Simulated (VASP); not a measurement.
A run of VASP 6.6.1 is set up as follows.

Contents of INCAR:

```
  PREC = Accurate
  ENCUT = 520
  EDIFF = 1E-6
  ISMEAR = 0
  SIGMA = 0.1
  LREAL = F
  LASPH = T
  NELM = 60
  ALGO = Normal
  ISIF = 2
  LWAVE = F
  LCHARG = F
  LDIPOL = T
  IDIPOL = 3
  DIPOL = 0.5 0.5 0.500
  GGA = PE
  IVDW = 12
  NBANDS = 19
```

KPOINTS

```
regular mesh
0
Gamma
  6 6 1
```

Contents of POSCAR:

```
ZrSeS
1.0
    3.8876280000      0.0000000000      0.0000000000
   -1.9438140000      3.3667846085      0.0000000000
    0.0000000000      0.0000000000     32.0000000000
Zr S Se
1 1 1
Direct
    0.0000000000      0.0000000000      0.5000000000
    0.3333333333      0.6666666667      0.5515208545
    0.6666666667      0.3333333333      0.4484791455
```

Potentials or basis: VASP PAW PBE potentials, release 64 (Zr_sv, S, Se).

Command:

```bash
$ cat potpaw_PBE.64/Zr_sv/POTCAR potpaw_PBE.64/S/POTCAR potpaw_PBE.64/Se/POTCAR > POTCAR
$ mpirun -np 1 vasp_std > vasp.out
```

(1) Predict the band gap on the k mesh.

(2) Estimate the dispersion energy per atom.

Results:

(1) 0.70 eV, indirect (least direct gap 1.31 eV).

(2) -0.227 eV.

The PBE+D3(BJ) single point behind this (3 atoms in its input) took 1.8 min on one MPI rank of Intel Xeon Platinum 8259CL (Skylake/Cascade Lake). The host was shared, so the time is rough.
